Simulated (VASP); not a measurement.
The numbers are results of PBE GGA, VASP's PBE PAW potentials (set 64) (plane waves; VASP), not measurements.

VASP ran on this input.

### INCAR
```
ALGO = Fast
EDIFF = 1E-5
EDIFFG = -0.03
ENCUT = 400
GGA = PE
IBRION = 2
ISIF = 2
ISMEAR = 0
ISYM = 0
LASPH = .TRUE.
LCHARG = .FALSE.
LMAXMIX = 4
LREAL = Auto
LWAVE = .TRUE.
NELECT = 256.0
NELM = 100
NELMIN = 4
NSW = 60
PREC = Normal
SIGMA = 0.05
SYSTEM = Ga32As31O
```

File POSCAR:
```
Ga32As31O
1
   11.5222104212    -0.0000000000    -0.0000000000
   -0.0000000000    11.5222104212     0.0000000000
    0.0000000000     0.0000000000    11.5222104212
Ga As O
32 31 1
Direct
  0.5000000000   0.0000000000   0.0000000000
  0.7500000000   0.2500000000   0.0000000000
  0.7500000000   0.0000000000   0.2500000000
  0.0000000000   0.0000000000   0.0000000000
  0.2500000000   0.2500000000   0.0000000000
  0.5000000000   0.5000000000   0.0000000000
  0.7500000000   0.7500000000   0.0000000000
  0.2500000000   0.0000000000   0.2500000000
  0.5017910000   0.2543520000   0.2512100000
  0.7456170000   0.4962150000   0.2506040000
  0.5000000000   0.0000000000   0.5000000000
  0.7462370000   0.2480720000   0.4963340000
  0.7500000000   0.0000000000   0.7500000000
  0.0000000000   0.5000000000   0.0000000000
  0.2500000000   0.7500000000   0.0000000000
  0.0000000000   0.2500000000   0.2500000000
  0.2500000000   0.5000000000   0.2500000000
  0.5000000000   0.7500000000   0.2500000000
  0.0000000000   0.0000000000   0.5000000000
  0.2500000000   0.2500000000   0.5000000000
  0.4981490000   0.5003530000   0.4965860000
  0.7500000000   0.7500000000   0.5000000000
  0.2500000000   0.0000000000   0.7500000000
  0.5000000000   0.2500000000   0.7500000000
  0.7500000000   0.5000000000   0.7500000000
  0.0000000000   0.7500000000   0.2500000000
  0.0000000000   0.5000000000   0.5000000000
  0.2500000000   0.7500000000   0.5000000000
  0.0000000000   0.2500000000   0.7500000000
  0.2500000000   0.5000000000   0.7500000000
  0.5000000000   0.7500000000   0.7500000000
  0.0000000000   0.7500000000   0.7500000000
  0.6250000000   0.1250000000   0.1250000000
  0.8750000000   0.3750000000   0.1250000000
  0.8750000000   0.1250000000   0.3750000000
  0.1250000000   0.1250000000   0.1250000000
  0.3750000000   0.3750000000   0.1250000000
  0.6250000000   0.6250000000   0.1250000000
  0.8750000000   0.8750000000   0.1250000000
  0.3750000000   0.1250000000   0.3750000000
  0.8750000000   0.6250000000   0.3750000000
  0.6250000000   0.1250000000   0.6250000000
  0.8750000000   0.3750000000   0.6250000000
  0.8750000000   0.1250000000   0.8750000000
  0.1250000000   0.6250000000   0.1250000000
  0.3750000000   0.8750000000   0.1250000000
  0.1250000000   0.3750000000   0.3750000000
  0.3750000000   0.6250000000   0.3750000000
  0.6250000000   0.8750000000   0.3750000000
  0.1250000000   0.1250000000   0.6250000000
  0.3750000000   0.3750000000   0.6250000000
  0.6250000000   0.6250000000   0.6250000000
  0.8750000000   0.8750000000   0.6250000000
  0.3750000000   0.1250000000   0.8750000000
  0.6250000000   0.3750000000   0.8750000000
  0.8750000000   0.6250000000   0.8750000000
  0.1250000000   0.8750000000   0.3750000000
  0.1250000000   0.6250000000   0.6250000000
  0.3750000000   0.8750000000   0.6250000000
  0.1250000000   0.3750000000   0.8750000000
  0.3750000000   0.6250000000   0.8750000000
  0.6250000000   0.8750000000   0.8750000000
  0.1250000000   0.8750000000   0.8750000000
  0.6207370000   0.3718100000   0.3762860000
```

**KPOINTS**
```
Automatic mesh
0
G
  1 1 1
0 0 0
```

POTCAR, in this order: Ga As O (PBE.64 set). Program: vasp_gam.

The resulting files:

OSZICAR:
```
...
RMM:  14    -0.262359965236E+03   -0.85848E-04   -0.74842E-04   336   0.344E-02    0.373E-02
RMM:  15    -0.262359946337E+03    0.18899E-04   -0.11089E-04   253   0.145E-02    0.121E-02
RMM:  16    -0.262359945981E+03    0.35655E-06   -0.41149E-05   224   0.772E-03
   1 F= -.26235995E+03 E0= -.26232081E+03  d E =-.262360E+03
       N       E                     dE             d eps       ncg     rms          rms(c)
DAV:   1    -0.262695582390E+03   -0.33564E+00   -0.31905E+00   356   0.328E+00    0.682E-01
RMM:   2    -0.262714266349E+03   -0.18684E-01   -0.30342E-01   326   0.906E-01    0.594E-01
RMM:   3    -0.262711370250E+03    0.28961E-02   -0.34898E-02   337   0.322E-01    0.290E-01
RMM:   4    -0.262710606198E+03    0.76405E-03   -0.88249E-03   324   0.162E-01    0.103E-01
RMM:   5    -0.262710618653E+03   -0.12455E-04   -0.25835E-03   333   0.747E-02    0.528E-02
RMM:   6    -0.262710625783E+03   -0.71303E-05   -0.52432E-04   333   0.377E-02    0.263E-02
RMM:   7    -0.262710629011E+03   -0.32280E-05   -0.10212E-04   293   0.172E-02    0.101E-02
RMM:   8    -0.262710629328E+03   -0.31724E-06   -0.22754E-05   219   0.753E-03
   2 F= -.26271063E+03 E0= -.26267220E+03  d E =-.350683E+00
       N       E                     dE             d eps       ncg     rms          rms(c)
DAV:   1    -0.263063625207E+03   -0.35300E+00   -0.17126E+01   323   0.777E+00    0.167E+00
RMM:   2    -0.263171354965E+03   -0.10773E+00   -0.19500E+00   326   0.222E+00    0.135E+00
RMM:   3    -0.263157969460E+03    0.13386E-01   -0.20835E-01   342   0.757E-01    0.812E-01
RMM:   4    -0.263150640057E+03    0.73294E-02   -0.80734E-02   323   0.455E-01    0.308E-01
RMM:   5    -0.263148621873E+03    0.20182E-02   -0.16858E-02   331   0.184E-01    0.116E-01
RMM:   6    -0.263148824555E+03   -0.20268E-03   -0.26855E-03   346   0.781E-02    0.608E-02
RMM:   7    -0.263148911001E+03   -0.86446E-04   -0.86530E-04   325   0.486E-02    0.447E-02
RMM:   8    -0.263148873648E+03    0.37353E-04   -0.25656E-04   306   0.228E-02    0.793E-03
RMM:   9    -0.263148879930E+03   -0.62819E-05   -0.66231E-05   238   0.107E-02
   3 F= -.26314888E+03 E0= -.26311037E+03  d E =-.788934E+00
       N       E                     dE             d eps       ncg     rms          rms(c)
DAV:   1    -0.263154363639E+03   -0.54900E-02   -0.76380E-01   356   0.163E+00    0.357E-01
RMM:   2    -0.263159150790E+03   -0.47872E-02   -0.86712E-02   325   0.472E-01    0.306E-01
RMM:   3    -0.263158450897E+03    0.69989E-03   -0.10128E-02   344   0.163E-01    0.174E-01
RMM:   4    -0.263158114091E+03    0.33681E-03   -0.37081E-03   323   0.977E-02    0.651E-02
RMM:   5    -0.263158031236E+03    0.82855E-04   -0.79939E-04   327   0.399E-02    0.198E-02
RMM:   6    -0.263158040837E+03   -0.96012E-05   -0.11026E-04   290   0.162E-02    0.129E-02
RMM:   7    -0.263158042306E+03   -0.14689E-05   -0.27547E-05   214   0.916E-03
   4 F= -.26315804E+03 E0= -.26311953E+03  d E =-.798096E+00
       N       E                     dE             d eps       ncg     rms          rms(c)
DAV:   1    -0.263253406851E+03   -0.95366E-01   -0.69757E+00   324   0.523E+00    0.917E-01
RMM:   2    -0.263292468627E+03   -0.39062E-01   -0.56125E-01   323   0.132E+00    0.573E-01
RMM:   3    -0.263293334980E+03   -0.86635E-03   -0.70848E-02   340   0.482E-01    0.327E-01
RMM:   4    -0.263292320381E+03    0.10146E-02   -0.13397E-02   324   0.215E-01    0.130E-01
RMM:   5    -0.263292285144E+03    0.35236E-04   -0.38659E-03   332   0.102E-01    0.624E-02
RMM:   6    -0.263292323494E+03   -0.38349E-04   -0.84558E-04   357   0.498E-02    0.239E-02
RMM:   7    -0.263292333307E+03   -0.98135E-05   -0.17858E-04   320   0.227E-02    0.711E-03
RMM:   8    -0.263292333273E+03    0.34306E-07   -0.31836E-05   221   0.964E-03
   5 F= -.26329233E+03 E0= -.26325379E+03  d E =-.134291E+00
       N       E                     dE             d eps       ncg     rms          rms(c)
DAV:   1    -0.263296285903E+03   -0.39526E-02   -0.67206E-01   364   0.162E+00    0.280E-01
RMM:   2    -0.263300013791E+03   -0.37279E-02   -0.52983E-02   322   0.407E-01    0.178E-01
RMM:   3    -0.263300111563E+03   -0.97772E-04   -0.68751E-03   339   0.151E-01    0.987E-02
RMM:   4    -0.263300017443E+03    0.94120E-04   -0.13147E-03   325   0.677E-02    0.389E-02
RMM:   5    -0.263300014087E+03    0.33560E-05   -0.38602E-04   334   0.320E-02    0.182E-02
RMM:   6    -0.263300016355E+03   -0.22686E-05   -0.72841E-05   264   0.149E-02
   6 F= -.26330002E+03 E0= -.26326148E+03  d E =-.141974E+00
       N       E                     dE             d eps       ncg     rms          rms(c)
DAV:   1    -0.263338528905E+03   -0.38515E-01   -0.48257E+00   324   0.435E+00    0.699E-01
RMM:   2    -0.263363413837E+03   -0.24885E-01   -0.29747E-01   322   0.980E-01    0.275E-01
RMM:   3    -0.263365469811E+03   -0.20560E-02   -0.36156E-02   339   0.368E-01    0.151E-01
RMM:   4    -0.263365388231E+03    0.81580E-04   -0.43814E-03   329   0.134E-01    0.946E-02
RMM:   5    -0.263365366250E+03    0.21980E-04   -0.15851E-03   324   0.742E-02    0.245E-02
RMM:   6    -0.263365370598E+03   -0.43479E-05   -0.27420E-04   334   0.319E-02    0.168E-02
RMM:   7    -0.263365379586E+03   -0.89882E-05   -0.88665E-05   295   0.159E-02
   7 F= -.26336538E+03 E0= -.26332684E+03  d E =-.653632E-01
       N       E                     dE             d eps       ncg     rms          rms(c)
DAV:   1    -0.263367200672E+03   -0.18301E-02   -0.45440E-01   348   0.135E+00    0.213E-01
RMM:   2    -0.263369547280E+03   -0.23466E-02   -0.28115E-02   322   0.299E-01    0.864E-02
RMM:   3    -0.263369739580E+03   -0.19230E-03   -0.34124E-03   340   0.113E-01    0.469E-02
RMM:   4    -0.263369732232E+03    0.73477E-05   -0.41952E-04   331   0.416E-02    0.289E-02
RMM:   5    -0.263369731339E+03    0.89323E-06   -0.14427E-04   322   0.225E-02    0.810E-03
RMM:   6    -0.263369732150E+03   -0.81150E-06   -0.25321E-05   214   0.990E-03
   8 F= -.26336973E+03 E0= -.26333120E+03  d E =-.697158E-01
       N       E                     dE             d eps       ncg     rms          rms(c)
DAV:   1    -0.263376364872E+03   -0.66335E-02   -0.54244E-01   340   0.151E+00    0.249E-01
RMM:   2    -0.263379165970E+03   -0.28011E-02   -0.33903E-02   322   0.346E-01    0.797E-02
RMM:   3    -0.263379540888E+03   -0.37492E-03   -0.46951E-03   342   0.133E-01    0.520E-02
RMM:   4    -0.263379521934E+03    0.18954E-04   -0.53895E-04   325   0.482E-02    0.221E-02
RMM:   5    -0.263379534449E+03   -0.12515E-04   -0.15973E-04   323   0.237E-02    0.895E-03
RMM:   6    -0.263379532932E+03    0.15166E-05   -0.39654E-05   233   0.110E-02
   9 F= -.26337953E+03 E0= -.26334101E+03  d E =-.980078E-02
       N       E                     dE             d eps       ncg     rms          rms(c)
DAV:   1    -0.263379904397E+03   -0.36995E-03   -0.54183E-02   372   0.479E-01    0.790E-02
RMM:   2    -0.263380192432E+03   -0.28803E-03   -0.34105E-03   322   0.110E-01    0.253E-02
RMM:   3    -0.263380231018E+03   -0.38586E-04   -0.47369E-04   343   0.426E-02    0.166E-02
RMM:   4    -0.263380229502E+03    0.15168E-05   -0.55478E-05   262   0.155E-02
  10 F= -.26338023E+03 E0= -.26334171E+03  d E =-.104974E-01
       N       E                     dE             d eps       ncg     rms          rms(c)
DAV:   1    -0.263381166372E+03   -0.93535E-03   -0.11889E-01   332   0.707E-01    0.106E-01
RMM:   2    -0.263381767623E+03   -0.60125E-03   -0.72267E-03   322   0.157E-01    0.436E-02
RMM:   3    -0.263381824655E+03   -0.57033E-04   -0.96282E-04   342   0.603E-02    0.253E-02
RMM:   4    -0.263381822465E+03    0.21901E-05   -0.12023E-04   315   0.223E-02    0.150E-02
RMM:   5    -0.263381820946E+03    0.15186E-05   -0.43042E-05   252   0.123E-02
  11 F= -.26338182E+03 E0= -.26334330E+03  d E =-.159144E-02
```

**OUTCAR**
```
------------------------ aborting loop because EDIFF is reached ----------------------------------------
  FORCE on cell =-STRESS in cart. coord.  units (eV):
  Direction    XX          YY          ZZ          XY          YZ          ZX
  --------------------------------------------------------------------------------------
  Total       -8.8593626     -8.8602884     -8.8721846     -0.0568125     -0.2240688     -0.1439821
  in kB       -9.2790957     -9.2800653     -9.2925251     -0.0595041     -0.2346846     -0.1508036
  external PRESSURE =      -9.2838954 kB  Pullay stress =       0.0000000 kB
  volume of cell :     1529.70
      direct lattice vectors                 reciprocal lattice vectors
    11.522210421  0.000000000  0.000000000     0.086788903  0.000000000  0.000000000
     0.000000000 11.522210421  0.000000000     0.000000000  0.086788903  0.000000000
     0.000000000  0.000000000 11.522210421     0.000000000  0.000000000  0.086788903
  FREE ENERGIE OF THE ION-ELECTRON SYSTEM (eV)
  ---------------------------------------------------
  free  energy   TOTEN  =      -263.3818209465 eV

  energy  without entropy=     -263.3047816825  energy(sigma->0) =     -263.34330131

 reached required accuracy - stopping structural energy minimisation
```
(Selected blocks of OUTCAR.)

**CONTCAR**
```
Ga32As31O
   1.00000000000000
    11.5222104212000005    0.0000000000000000    0.0000000000000000
     0.0000000000000000   11.5222104212000005    0.0000000000000000
     0.0000000000000000    0.0000000000000000   11.5222104212000005
  Ga              As              O
    32    31     1
Direct
     0.5012113462920520    0.0023808980458816    0.0022235163030422
     0.7503413960042845    0.2492075560455915    0.0010835405784259
     0.7504046509231246    0.0010951563152050    0.2492258998731804
     0.9998603238383870    0.0001241006665578    0.0001529559414445
     0.2521379240403998    0.2512918970479995    0.0022438890675525
     0.4991662580347035    0.5005270309023506    0.0009509048029578
     0.7488395587841943    0.7477534579155736    0.0020568807449864
     0.2520031541992749    0.0021328366013571    0.2511881598640589
     0.5158338379631505    0.2662227926014987    0.2665004670069902
     0.7333348874598725    0.4834647511670003    0.2656280503303395
     0.4991482291279777    0.0009023915622195    0.5005507714958934
     0.7329877407961649    0.2652164852718725    0.4834784146993260
     0.7488468197132768    0.0020140012563136    0.7478715911799936
     0.9976581260816260    0.4988252077094146    0.0020129986824954
     0.2500661973088211    0.7499627642796426    0.0001452207334061
     0.9987495447896818    0.2494165706225788    0.2494197694239941
     0.2508068189580607    0.5005408261247356    0.2492017703553972
     0.4993586892763130    0.7490845069479255    0.2493046083377654
     0.9977235823184097    0.0020816353042088    0.4988316073014323
     0.2508582383494861    0.2492747097659410    0.5005224099862942
     0.5150771148749881    0.4839108715086952    0.4838816539465121
     0.7503928493958677    0.7486123805716194    0.5004203103936632
     0.2500599866577174    0.0001738703531139    0.7499438845980992
     0.4992841319784372    0.2494824742466207    0.7489340744693800
     0.7504018399302871    0.5002749692443553    0.7484538673385208
     0.9975383198751115    0.7476947523817705    0.2512355564423015
     0.9983984139523753    0.5002540233351783    0.5004642437625376
     0.2519036223605103    0.7477911176813380    0.4988205370842337
     0.9975171557419275    0.2512677081868943    0.7475835014304212
     0.2518302079925436    0.4989247120444111    0.7478510342780036
     0.5012363956970207    0.7478199649538178    0.7477376178279743
     0.9997991669276325    0.7497886290629426    0.7498844604163122
     0.6244077159829251    0.1305313103676563    0.1305254441428871
     0.8696410968969900    0.3752724723056187    0.1301639962173824
     0.8696433305531439    0.1301525344261799    0.3752531011069113
     0.1255079598925175    0.1253712957755331    0.1253099125866478
     0.3803069190659397    0.3746691617362362    0.1303679298099551
     0.6251732073877265    0.6197115516441245    0.1301395679376657
     0.8746640599079305    0.8745093735377661    0.1252327423535776
     0.3802080552163627    0.1302850861279145    0.3746648420122927
     0.8692680569776750    0.6193047708911034    0.3742548167554284
     0.6250433341739952    0.1299773178340445    0.6198899508286666
     0.8690548533834310    0.3740347833998054    0.6190889958916587
     0.8746961805367726    0.1252910016687833    0.8745256022645178
     0.1243841793277295    0.6247533352915592    0.1251889748504693
     0.3752795210491026    0.8756651692004921    0.1252561075688085
     0.1249788385907968    0.3750287596323861    0.3749697487746089
     0.3799615951075981    0.6199404333746240    0.3750393835519564
     0.6250171132583395    0.8750713409053519    0.3749664649609187
     0.1244444281948040    0.1252607661039662    0.6247409168401008
     0.3799378748557518    0.3753375874103028    0.6198327205083419
     0.6242974859395591    0.6194954632218982    0.6194211899364613
     0.8746785748783207    0.8753549699408837    0.6246705069841385
     0.3752630464758145    0.1253912617972164    0.8755536477860131
     0.6250039843638145    0.3750449387125370    0.8750378531827981
     0.8745917147962310    0.6246199522096886    0.8752617965861230
     0.1248715136672026    0.8750224954998945    0.3749866858215131
     0.1252191776628047    0.6246401817337803    0.6246156776265323
     0.3751561723384627    0.8744687072232051    0.6247378551174485
     0.1248777321158774    0.3749616733730964    0.8749997821803273
     0.3752200415428181    0.6247831387786129    0.8744565023321805
     0.6249819274865818    0.8750092777672076    0.8750760727088950
     0.1249911817109709    0.8750427232288872    0.8750081756163007
     0.6239835970183273    0.3742841151550092    0.3749788664615392
```

At this cut-off the stress carries a Pulay error, which pulls relaxed volumes low. The cell is charged, with a uniform compensating background. The supercell is sampled at Γ alone, which is coarse: total energies, pressure and levels can be off, energies of defects by several tenths of an eV.

The cell is a supercell with a defect, built from GaAs (zinc blende): O_As, charge +1. That is the charge of the whole cell. The three highest occupied levels are nearly degenerate and only partly filled (about 1.3 electrons each), so energy and geometry belong to a smeared state with holes in these levels, not to a closed-shell defect with a clean gap. The run is not spin-polarised, so no state with unpaired spins was tried.
